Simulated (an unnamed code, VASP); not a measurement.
# GaH3 in two plane-wave programs, part 2 of 2

Wanted: the spread between two codes on one cell, functional and k mesh. The cell is generated by rule, not measured, and may not be a known phase. The cell is taken from a series of runs on this material, whose earlier steps may have relaxed, scaled, displaced or heated it; both programs get it as it stands.

VASP 6.6.1 and the unnamed code.

So far: Starting point; the unnamed code: zone-centre phonons, LDA.

## Step 3: VASP: zone-centre phonons, LDA

Level of this step: LDA; plane waves and PAW (Ga_d, H); invented cell (VASP).

The same cell, functional (in two slightly different forms), mesh and smearing now go to VASP, with its own data sets.

Lines of VASP's logs that name or quote its potential files are left out.

The input, INCAR:

```
SYSTEM = GaH3
PREC = Accurate
ENCUT = 500
EDIFF = 1E-08
NELM = 120
ISMEAR = 1
SIGMA = 0.15
LREAL = .FALSE.
ALGO = Normal
GGA = PW92
NBANDS = 24
LORBIT = 11
LWAVE = .FALSE.
LCHARG = .FALSE.
ISIF = 2
IBRION = 8
LASPH = .TRUE.
GGA_COMPAT = .FALSE.
KPAR = 2
```

The input, POSCAR:

```
GaH3
1.0
    2.1920027886      1.2655534001      3.9591646606
   -2.1920027886      1.2655534001      3.9591646606
    0.0000000000     -2.5311068002      3.9591646606
Ga H
2 6
Direct
    0.0000000000      0.0000000000      0.0000000000
    0.5000000000      0.5000000000      0.5000000000
    0.7500000000      0.3982110693      0.1017889307
    0.2500000000      0.6017889307      0.8982110693
    0.8982110693      0.2500000000      0.6017889307
    0.1017889307      0.7500000000      0.3982110693
    0.6017889307      0.8982110693      0.2500000000
    0.3982110693      0.1017889307      0.7500000000
```

The input, KPOINTS:

```
Automatic mesh
0
Gamma
9 9 9
0 0 0
```

Potentials, in the order of the species: Ga_d and H (LDA family, release 64).

Started as:

```bash
mpirun -np 2 vasp_std
```

Numbers of over 12 decimals in the logs are rounded to 6 here.

The log of the run:

```text
[banner, memory and clock lines left out]
running    2 mpi-ranks, on    1 nodes
 distrk:  each k-point on    1 cores,    2 groups
 distr:  one band on    1 cores,    1 groups

 POSCAR found type information on POSCAR GaH
 POSCAR found :  2 types and       8 ions
|                                                                             |
|               ----> ADVICE to this user running VASP <----                  |
|                                                                             |
|     You enforced a specific xc type in the INCAR file but a different       |
|     [... a line on the potential file left out ...]
|     I HOPE YOU KNOW WHAT YOU ARE DOING!                                     |
|                                                                             |

 LDA part: xc-table for (Slater(with rela. corr.)+PW92), standard interpolation
 POSCAR, INCAR and KPOINTS ok, starting setup
 FFT: planning ... GRIDC
 FFT: planning ... GRID_SOFT
 FFT: planning ... GRID
 WAVECAR not read
 entering main loop
       N       E                     dE             d eps       ncg     rms          rms(c)
DAV:   1     0.178023041341E+03    0.17802E+03   -0.15280E+04  4336   0.204E+03
DAV:   2    -0.769518450389E+01   -0.18572E+03   -0.17571E+03  4456   0.422E+02
DAV:   3    -0.271037468379E+02   -0.19409E+02   -0.19278E+02  4968   0.108E+02
DAV:   4    -0.275573081153E+02   -0.45356E+00   -0.45342E+00  4528   0.184E+01
DAV:   5    -0.275646430297E+02   -0.73349E-02   -0.73346E-02  5032   0.235E+00    0.672E+00
DAV:   6    -0.266034845375E+02    0.96116E+00   -0.74353E-01  6160   0.142E+01    0.339E+00
DAV:   7    -0.263087702701E+02    0.29471E+00   -0.49500E-01  5760   0.519E+00    0.467E-01
DAV:   8    -0.263051660669E+02    0.36042E-02   -0.56427E-02  5088   0.309E+00    0.242E-01
DAV:   9    -0.263051128771E+02    0.53190E-04   -0.45404E-03  5576   0.916E-01    0.704E-02
DAV:  10    -0.263049911512E+02    0.12173E-03   -0.83314E-04  5224   0.428E-01    0.139E-02
DAV:  11    -0.263049990068E+02   -0.78556E-05   -0.69505E-05  4856   0.754E-02    0.342E-03
DAV:  12    -0.263049991573E+02   -0.15042E-06   -0.47412E-06  5608   0.154E-02    0.857E-04
DAV:  13    -0.263049991740E+02   -0.16714E-07   -0.12625E-07  4880   0.291E-03    0.320E-04
DAV:  14    -0.263049991665E+02    0.74560E-08   -0.33245E-08  4744   0.304E-03
   1 F= -.26304999E+02 E0= -.26304852E+02  d E =-.442948E-03
 Linear response reoptimize wavefunctions to high precision
DAV:   1    -0.263049991667E+02   -0.18281E-09   -0.24304E-09  3352   0.395E-04
DAV:   2    -0.263049991667E+02   -0.23647E-10   -0.36768E-10  2568   0.197E-04
 Linear response DOF=           4
 Linear response progress:
  Degree of freedom:   1/  4
       N       E                     dE             d eps       ncg     rms          rms(c)
RMM:   1    -0.169269723766E+00   -0.16927E+00    0.10789E-01 22082   0.657E+00
RMM:   2    -0.167735568901E+00    0.15342E-02   -0.37497E-02 33059   0.127E+00    0.659E-02
RMM:   3    -0.167539797191E+00    0.19577E-03   -0.41889E-03 34605   0.401E-01    0.375E-02
RMM:   4    -0.167341370495E+00    0.19843E-03   -0.55158E-04 35395   0.140E-01    0.702E-03
RMM:   5    -0.167320143651E+00    0.21227E-04   -0.55869E-05 36946   0.443E-02    0.292E-03
RMM:   6    -0.167304521759E+00    0.15622E-04   -0.87018E-06 36923   0.159E-02    0.556E-04
RMM:   7    -0.167305700244E+00   -0.11785E-05   -0.28204E-06 37261   0.571E-03    0.281E-04
RMM:   8    -0.167306427485E+00   -0.72724E-06   -0.65839E-07 37302   0.222E-03    0.519E-05
RMM:   9    -0.167306547175E+00   -0.11969E-06   -0.41305E-07 37304   0.874E-04    0.218E-05
RMM:  10    -0.167306534008E+00    0.13167E-07   -0.18545E-07 36989   0.358E-04    0.586E-06
RMM:  11    -0.167306490991E+00    0.43016E-07   -0.63926E-08 37205   0.155E-04    0.233E-06
RMM:  12    -0.167306467219E+00    0.23772E-07   -0.19364E-08 37390   0.737E-05    0.818E-07
RMM:  13    -0.167306462654E+00    0.45650E-08   -0.16861E-08 37052   0.387E-05    0.292E-07
 first order change of Fermi-energy  -0.92868E-06
 force on displaced ion       1 direction 1 :  -9.060  -0.000  -0.000
 Linear response progress:
  Degree of freedom:   2/  4
       N       E                     dE             d eps       ncg     rms          rms(c)
RMM:   1    -0.170162935627E+00   -0.17016E+00    0.11494E-01  7573   0.664E+00
RMM:   2    -0.168621895626E+00    0.15410E-02   -0.40720E-02 11563   0.129E+00    0.661E-02
RMM:   3    -0.168182231872E+00    0.43966E-03   -0.31278E-03 11978   0.354E-01    0.377E-02
RMM:   4    -0.167937855993E+00    0.24438E-03   -0.51776E-04 12272   0.131E-01    0.722E-03
RMM:   5    -0.167919695062E+00    0.18161E-04   -0.47638E-05 12656   0.413E-02    0.315E-03
RMM:   6    -0.167910682746E+00    0.90123E-05   -0.75487E-06 12672   0.153E-02    0.588E-04
RMM:   7    -0.167913675156E+00   -0.29924E-05   -0.17746E-06 12782   0.588E-03    0.226E-04
RMM:   8    -0.167914358464E+00   -0.68331E-06   -0.44209E-07 12761   0.241E-03    0.532E-05
RMM:   9    -0.167914385023E+00   -0.26559E-07   -0.17189E-07 12862   0.998E-04    0.194E-05
RMM:  10    -0.167914394317E+00   -0.92944E-08   -0.49102E-08 12902   0.429E-04    0.756E-06
 first order change of Fermi-energy   0.53853E-06
 force on displaced ion       1 direction 3 :   0.000   0.000  -9.370
 Linear response progress:
  Degree of freedom:   3/  4
       N       E                     dE             d eps       ncg     rms          rms(c)
RMM:   1    -0.180671927405E-01   -0.18067E-01   -0.13672E-02 46067   0.873E-01
RMM:   2    -0.163972745165E-01    0.16699E-02   -0.18378E-03 30220   0.356E-01    0.112E-01
RMM:   3    -0.165633311320E-01   -0.16606E-03   -0.13360E-04 30139   0.170E-01    0.605E-02
RMM:   4    -0.171478942354E-01   -0.58456E-03   -0.14482E-04 33332   0.807E-02    0.940E-03
RMM:   5    -0.172303504214E-01   -0.82456E-04   -0.60419E-06 33211   0.188E-02    0.354E-03
RMM:   6    -0.172661725213E-01   -0.35822E-04    0.58795E-07 33679   0.615E-03    0.589E-04
RMM:   7    -0.172670500979E-01   -0.87758E-06    0.82890E-07 33694   0.239E-03    0.226E-04
RMM:   8    -0.172683570121E-01   -0.13069E-05    0.41943E-07 36221   0.785E-04    0.557E-05
RMM:   9    -0.172684302615E-01   -0.73249E-07    0.21760E-07 33403   0.292E-04    0.163E-05
RMM:  10    -0.172685233738E-01   -0.93112E-07    0.10895E-07 35847   0.102E-04    0.576E-06
RMM:  11    -0.172685017210E-01    0.21653E-07    0.48015E-08 33787   0.371E-05    0.205E-06
RMM:  12    -0.172685165804E-01   -0.14859E-07    0.21136E-08 34523   0.147E-05    0.445E-07
RMM:  13    -0.172685164451E-01    0.13526E-09    0.85974E-09 31375   0.710E-06    0.215E-07
 first order change of Fermi-energy   0.87957E-01
 force on displaced ion       3 direction 1 :  -4.263  -0.887   2.396
 Linear response progress:
  Degree of freedom:   4/  4
       N       E                     dE             d eps       ncg     rms          rms(c)
RMM:   1    -0.176919450653E-01   -0.17692E-01   -0.13532E-02 46449   0.804E-01
RMM:   2    -0.162150707244E-01    0.14769E-02   -0.16461E-03 30097   0.330E-01    0.105E-01
RMM:   3    -0.163975110496E-01   -0.18244E-03   -0.12321E-04 30335   0.155E-01    0.577E-02
RMM:   4    -0.169590544985E-01   -0.56154E-03   -0.12383E-04 33254   0.734E-02    0.898E-03
RMM:   5    -0.170427410210E-01   -0.83687E-04   -0.70302E-06 34020   0.172E-02    0.317E-03
RMM:   6    -0.170740410332E-01   -0.31300E-04   -0.54606E-07 34861   0.505E-03    0.502E-04
RMM:   7    -0.170749720141E-01   -0.93098E-06    0.18458E-07 32808   0.212E-03    0.168E-04
RMM:   8    -0.170759528354E-01   -0.98082E-06    0.12544E-08 35016   0.714E-04    0.414E-05
RMM:   9    -0.170759818413E-01   -0.29006E-07    0.47897E-08 35767   0.250E-04    0.130E-05
RMM:  10    -0.170760173346E-01   -0.35493E-07    0.29765E-08 35312   0.829E-05    0.440E-06
RMM:  11    -0.170760016041E-01    0.15730E-07    0.15841E-08 35710   0.305E-05    0.110E-06
RMM:  12    -0.170760030603E-01   -0.14562E-08    0.71017E-09 34950   0.112E-05    0.353E-07
 first order change of Fermi-energy   0.24457E-04
 force on displaced ion       3 direction 3 :   2.398   1.381  -3.405
 Linear response finished
```

Parts of OUTCAR (step 3):

```text
ion  position               nearest neighbor table
   1  0.000  0.000  0.000-   3 1.73   4 1.73   5 1.73   6 1.73   7 1.73   8 1.73
   2  0.500  0.500  0.500-   5 1.73   6 1.73   3 1.73   4 1.73   7 1.73   8 1.73
   3  0.750  0.398  0.102-   1 1.73   2 1.73
   4  0.250  0.602  0.898-   1 1.73   2 1.73
   5  0.898  0.250  0.602-   2 1.73   1 1.73
   6  0.102  0.750  0.398-   2 1.73   1 1.73
   7  0.602  0.898  0.250-   1 1.73   2 1.73
   8  0.398  0.102  0.750-   1 1.73   2 1.73

  LATTYP: Found a trigonal (rhomboedric) cell.
 ALAT       =     4.6990942152
 COS(alpha) =     0.5648050019

 Subroutine GETGRP returns: Found 12 space group operations
 (whereof  6 operations were pure point group operations)

The static configuration has the point symmetry S_6 .
 The point group associated with its full space group is D_3d.

 Found     85 irreducible k-points:

   k-points           NKPTS =     85   k-points in BZ     NKDIM =     85   number of bands    NBANDS=     24

   dimension x,y,z NGX =    36 NGY =   36 NGZ =   36
   dimension x,y,z NGXF=    72 NGYF=   72 NGZF=   72

   ENCUT  =  500.0 eV  36.75 Ry    6.06 a.u.   8.57  8.57  8.57*2*pi/ulx,y,z

   NELECT =      32.0000    total number of electrons

 k-points in reciprocal lattice and weights: Automatic mesh
   0.00000000  0.00000000  0.00000000       0.001
   0.11111111  0.00000000  0.00000000       0.008
   0.22222222 -0.00000000  0.00000000       0.008
   0.33333333  0.00000000 -0.00000000       0.008
   0.44444444 -0.00000000  0.00000000       0.008
   0.11111111  0.11111111  0.00000000       0.008
   0.22222222  0.11111111 -0.00000000       0.016
   0.33333333  0.11111111  0.00000000       0.016
   0.44444444  0.11111111  0.00000000       0.016
[...]
-----------------------------------------------------------------------------------
    total drift:                                0.000000     -0.000000      0.000000

 Eigenvectors and eigenvalues of the dynamical matrix
 ----------------------------------------------------

   1 f  =   52.638559 THz   330.737821 2PiTHz 1755.833334 cm-1   217.695490 meV
             X         Y         Z           dx          dy          dz
      0.000000  0.000000  0.000000     0.000000    0.000000   -0.000000
      0.000000  0.000000  5.938747    -0.000000    0.000000   -0.000000
      0.771122  1.195484  4.948956     0.275458    0.159036   -0.255923
     -0.771122 -1.195484  6.928538    -0.275458   -0.159036    0.255923
      1.420880 -0.070070  6.928538     0.275458   -0.159036    0.255923
     -1.420880  0.070070  4.948956    -0.275458    0.159036   -0.255923
     -0.649758  1.265553  6.928538    -0.000000    0.318072    0.255923
      0.649758 -1.265553  4.948956     0.000000   -0.318072   -0.255923

   2 f  =   45.982720 THz   288.917952 2PiTHz 1533.818446 cm-1   190.169165 meV
             X         Y         Z           dx          dy          dz
      0.000000  0.000000  0.000000     0.028209    0.039376    0.000000
      0.000000  0.000000  5.938747    -0.028210    0.039376    0.000000
      0.771122  1.195484  4.948956    -0.230045    0.023332    0.204128
     -0.771122 -1.195484  6.928538    -0.230045    0.023332    0.204128
      1.420880 -0.070070  6.928538     0.230046    0.023331    0.204128
     -1.420880  0.070070  4.948956     0.230046    0.023331    0.204128
     -0.649758  1.265553  6.928538    -0.000000   -0.375119   -0.408256
      0.649758 -1.265553  4.948956    -0.000000   -0.375119   -0.408256

   3 f  =   45.982720 THz   288.917952 2PiTHz 1533.818446 cm-1   190.169165 meV
             X         Y         Z           dx          dy          dz
      0.000000  0.000000  0.000000    -0.039376    0.028209   -0.000000
      0.000000  0.000000  5.938747    -0.039376   -0.028210    0.000000
      0.771122  1.195484  4.948956     0.242302    0.230045   -0.353560
     -0.771122 -1.195484  6.928538     0.242302    0.230045   -0.353560
      1.420880 -0.070070  6.928538     0.242302   -0.230045    0.353560
     -1.420880  0.070070  4.948956     0.242302   -0.230045    0.353560
     -0.649758  1.265553  6.928538    -0.156148    0.000000    0.000000
      0.649758 -1.265553  4.948956    -0.156148    0.000000    0.000000

   4 f  =   44.537612 THz   279.838072 2PiTHz 1485.614841 cm-1   184.192682 meV
             X         Y         Z           dx          dy          dz
      0.000000  0.000000  0.000000    -0.000000   -0.000000    0.046633
      0.000000  0.000000  5.938747     0.000000   -0.000000    0.046633
      0.771122  1.195484  4.948956     0.334358    0.193041   -0.129930
     -0.771122 -1.195484  6.928538     0.334358    0.193041   -0.129930
      1.420880 -0.070070  6.928538    -0.334358    0.193041   -0.129930
     -1.420880  0.070070  4.948956    -0.334358    0.193041   -0.129930
     -0.649758  1.265553  6.928538     0.000000   -0.386083   -0.129930
      0.649758 -1.265553  4.948956    -0.000000   -0.386083   -0.129930

   5 f  =   30.325550 THz   190.541053 2PiTHz 1011.551479 cm-1   125.416343 meV
             X         Y         Z           dx          dy          dz
      0.000000  0.000000  0.000000     0.000000    0.000000    0.000000
      0.000000  0.000000  5.938747     0.000000   -0.000000    0.000000
      0.771122  1.195484  4.948956    -0.020445   -0.308061    0.178599
     -0.771122 -1.195484  6.928538     0.020445    0.308061   -0.178599
      1.420880 -0.070070  6.928538    -0.020446    0.308061   -0.178600
     -1.420880  0.070070  4.948956     0.020446   -0.308061    0.178600
     -0.649758  1.265553  6.928538    -0.000000    0.343474    0.357198
      0.649758 -1.265553  4.948956     0.000000   -0.343474   -0.357198

   6 f  =   30.325550 THz   190.541053 2PiTHz 1011.551479 cm-1   125.416343 meV
             X         Y         Z           dx          dy          dz
      0.000000  0.000000  0.000000     0.000000    0.000000    0.000000
      0.000000  0.000000  5.938747    -0.000000   -0.000000   -0.000000
      0.771122  1.195484  4.948956     0.331670    0.020446   -0.309343
     -0.771122 -1.195484  6.928538    -0.331670   -0.020446    0.309343
      1.420880 -0.070070  6.928538    -0.331670    0.020445   -0.309343
     -1.420880  0.070070  4.948956     0.331670   -0.020445    0.309343
     -0.649758  1.265553  6.928538    -0.296257   -0.000000   -0.000000
      0.649758 -1.265553  4.948956     0.296257    0.000000    0.000000

   7 f  =   28.386273 THz   178.356215 2PiTHz  946.864153 cm-1   117.396140 meV
             X         Y         Z           dx          dy          dz
      0.000000  0.000000  0.000000     0.000000    0.000000   -0.000000
      0.000000  0.000000  5.938747     0.000000   -0.000000   -0.000000
      0.771122  1.195484  4.948956    -0.347406    0.263515    0.029810
     -0.771122 -1.195484  6.928538     0.347406   -0.263515   -0.029810
      1.420880 -0.070070  6.928538    -0.347430   -0.263455   -0.029819
     -1.420880  0.070070  4.948956     0.347430    0.263455    0.029819
     -0.649758  1.265553  6.928538     0.000040    0.338260    0.059629
      0.649758 -1.265553  4.948956    -0.000040   -0.338260   -0.059629

   8 f  =   28.386273 THz   178.356215 2PiTHz  946.864153 cm-1   117.396140 meV
             X         Y         Z           dx          dy          dz
      0.000000  0.000000  0.000000     0.000000    0.000000   -0.000000
      0.000000  0.000000  5.938747     0.000000   -0.000000    0.000000
      0.771122  1.195484  4.948956    -0.137708   -0.347395    0.051643
     -0.771122 -1.195484  6.928538     0.137708    0.347395   -0.051643
      1.420880 -0.070070  6.928538     0.137648   -0.347441    0.051638
     -1.420880  0.070070  4.948956    -0.137648    0.347441   -0.051638
     -0.649758  1.265553  6.928538    -0.464067    0.000029    0.000005
      0.649758 -1.265553  4.948956     0.464067   -0.000029   -0.000005

   9 f  =   26.992802 THz   169.600776 2PiTHz  900.382953 cm-1   111.633208 meV
             X         Y         Z           dx          dy          dz
      0.000000  0.000000  0.000000     0.000000    0.000000   -0.118251
      0.000000  0.000000  5.938747     0.000000   -0.000000    0.118251
      0.771122  1.195484  4.948956    -0.201250    0.348574    0.000000
     -0.771122 -1.195484  6.928538    -0.201250    0.348574    0.000000
      1.420880 -0.070070  6.928538    -0.201250   -0.348574   -0.000000
     -1.420880  0.070070  4.948956    -0.201250   -0.348574   -0.000000
     -0.649758  1.265553  6.928538     0.402499   -0.000000   -0.000000
      0.649758 -1.265553  4.948956     0.402499   -0.000000   -0.000000

  10 f  =   23.185061 THz   145.676035 2PiTHz  773.370392 cm-1    95.885665 meV
             X         Y         Z           dx          dy          dz
      0.000000  0.000000  0.000000    -0.144021    0.096418    0.000000
      0.000000  0.000000  5.938747     0.144021    0.096419    0.000000
      0.771122  1.195484  4.948956     0.222258   -0.398132    0.094844
     -0.771122 -1.195484  6.928538     0.222258   -0.398132    0.094844
      1.420880 -0.070070  6.928538    -0.222257   -0.398132    0.094844
     -1.420880  0.070070  4.948956    -0.222257   -0.398132    0.094844
     -0.649758  1.265553  6.928538     0.000001   -0.013171   -0.189689
      0.649758 -1.265553  4.948956     0.000001   -0.013171   -0.189689

  11 f  =   23.185061 THz   145.676035 2PiTHz  773.370392 cm-1    95.885665 meV
             X         Y         Z           dx          dy          dz
      0.000000  0.000000  0.000000    -0.096418   -0.144021   -0.000000
      0.000000  0.000000  5.938747    -0.096419    0.144021    0.000000
      0.771122  1.195484  4.948956     0.141491   -0.222257   -0.164275
     -0.771122 -1.195484  6.928538     0.141491   -0.222257   -0.164275
    [... 145 further lines ...]
     -0.649758  1.265553  6.928538    -0.000000   -0.000547   -0.081277
      0.649758 -1.265553  4.948956    -0.000000   -0.000547   -0.081277

 ELASTIC MODULI CONTR FROM IONIC RELAXATION (kBar)
 Direction    XX          YY          ZZ          XY          YZ          ZX
 --------------------------------------------------------------------------------
 XX        -668.1614   -640.6924   -410.3606      0.0000     16.3095      0.0000
 YY        -640.6924   -668.1614   -410.3606      0.0000    -16.3095      0.0000
 ZZ        -410.3606   -410.3606   -257.3180      0.0000      0.0000      0.0000
 XY           0.0000      0.0000      0.0000    -13.7345     -0.0000     16.3091
 YZ          16.3095    -16.3095      0.0000     -0.0000   -256.3146     -0.0000
 ZX           0.0000     -0.0000      0.0000     16.3091     -0.0000   -256.3610
 --------------------------------------------------------------------------------
```

## Step 4: Differences

Known differences besides the potentials themselves: the cutoff is 420 eV in the unnamed code and 500 eV in VASP; VASP's log shows a relativistic correction to its local exchange, the unnamed code's none. Total energies have different zeros and are not compared.

Zone-centre modes by rising frequency (cm⁻¹; imaginary ones negative):

```
program                                                                                                                                                                      modes
 unnamed      0.0, 0.0, 0.0, 122.0, 122.0, 193.9, 351.7, 361.3, 361.3, 514.7, 514.7, 761.0, 761.9, 766.9, 766.9, 871.4, 871.4, 899.4, 978.2, 978.2, 1477.2, 1526.2, 1526.2, 1743.4
   VASP  -1.5, -0.6, -0.6, 121.7, 121.7, 193.6, 352.2, 368.2, 368.2, 515.6, 515.6, 765.7, 767.7, 773.4, 773.4, 900.4, 946.9, 946.9, 1011.6, 1011.6, 1485.6, 1533.8, 1533.8, 1755.8
```

The two lists differ in the order or number of single and degenerate modes, so they aren't paired one by one; the r.m.s. figure in the results sets the two lists side by side in order.

## Step 5: Outcome

| Item | Value |
| --- | --- |
| r.m.s. difference of the optical zone-centre modes, each program's sorted by frequency (zone-centre phonons, LDA) | 23 cm⁻¹ |

The r.m.s. difference of the optical zone-centre modes, each program's sorted by frequency is 23 cm⁻¹ (zone-centre phonons, LDA). What causes the difference of the zone-centre phonons, LDA pair stays open here. Such differences can come from data sets, numerical settings and the points named under the comparisons, not from the functional's error against experiment.

[Lines on the potential files, build, host, timing and source positions are cut from VASP's logs without a mark.]

[Logs are printed without paths, hosts, clocks, repeated set-up lines and the standing remarks that a program may print on its own settings, such as how far it seeks lower states.]

[Hosts, paths, dates, database ids (printed as entryN), source tags and the programs' standing remarks are cut or masked in the printed files.]

[VASP runs that did not converge can be left out without a line of their own.]
